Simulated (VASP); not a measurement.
A convergence study with VASP on Sn (diamond): one setting is varied, all else stays as given below, so the limit is that of these other settings.

```
CELL_PARAMETERS angstrom
      0.00000     3.24450     3.24450
      3.24450     0.00000     3.24450
      3.24450     3.24450     0.00000
ATOMIC_POSITIONS crystal
  Sn 0.00000 0.00000 0.00000
  Sn 0.25000 0.25000 0.25000
```

Method: PBE GGA, VASP's PBE PAW potentials (set 64) (plane waves; VASP). The tightest run used: 550 eV cut-off, 16×16×16 Γ-centred mesh, Gaussian smearing of 0.050 eV, potentials Sn_d.

The reference is 16×16×16 mesh, which took about 4 core-minutes. The timings are rough (shared machines, no repeats); factors under 2 mean little.

### Question
Of the settings 1×1×1 mesh; 2×2×2 mesh; 3×3×3 mesh; 4×4×4 mesh; 5×5×5 mesh; 6×6×6 mesh; 7×7×7 mesh; 8×8×8 mesh; 9×9×9 mesh; 10×10×10 mesh; 11×11×11 mesh; 12×12×12 mesh; 13×13×13 mesh; 14×14×14 mesh; 15×15×15 mesh; 16×16×16 mesh, which is the lowest that keeps the difference from the reference in the stress, largest component (GPa) within 0.1 from there on, and what does it cost?

### Answer
6×6×6 mesh; its cost over the reference is about 1/4.
```json
[
 {"setting": "1×1×1 mesh", "difference in the stress, largest component (GPa)": "58.88", "cost over the reference": "about 1/10"},
 {"setting": "2×2×2 mesh", "difference in the stress, largest component (GPa)": "9.20", "cost over the reference": "about 1/10"},
 {"setting": "3×3×3 mesh", "difference in the stress, largest component (GPa)": "1.66", "cost over the reference": "about 1/9"},
 {"setting": "4×4×4 mesh", "difference in the stress, largest component (GPa)": "0.72", "cost over the reference": "about 1/6"},
 {"setting": "5×5×5 mesh", "difference in the stress, largest component (GPa)": "0.25", "cost over the reference": "about 1/7"},
 {"setting": "6×6×6 mesh", "difference in the stress, largest component (GPa)": "0.10", "cost over the reference": "about 1/4"},
 {"setting": "7×7×7 mesh", "difference in the stress, largest component (GPa)": "0.04", "cost over the reference": "about 1/4"},
 {"setting": "8×8×8 mesh", "difference in the stress, largest component (GPa)": "0.01", "cost over the reference": "about 1/2"},
 {"setting": "9×9×9 mesh", "difference in the stress, largest component (GPa)": "0.00", "cost over the reference": "about 1/2"},
 {"setting": "10×10×10 mesh", "difference in the stress, largest component (GPa)": "0.01", "cost over the reference": "within a factor of 2"},
 {"setting": "11×11×11 mesh", "difference in the stress, largest component (GPa)": "0.01", "cost over the reference": "within a factor of 2"},
 {"setting": "12×12×12 mesh", "difference in the stress, largest component (GPa)": "0.00", "cost over the reference": "within a factor of 2"},
 {"setting": "13×13×13 mesh", "difference in the stress, largest component (GPa)": "0.00", "cost over the reference": "within a factor of 2"},
 {"setting": "14×14×14 mesh", "difference in the stress, largest component (GPa)": "0.00", "cost over the reference": "within a factor of 2"},
 {"setting": "15×15×15 mesh", "difference in the stress, largest component (GPa)": "0.00", "cost over the reference": "within a factor of 2"},
 {"setting": "16×16×16 mesh", "difference in the stress, largest component (GPa)": "0.00", "cost over the reference": "reference"}
]
```

The compound is Sn in the diamond structure, grey tin, stable below 13 °C. The cell was not relaxed at this level.
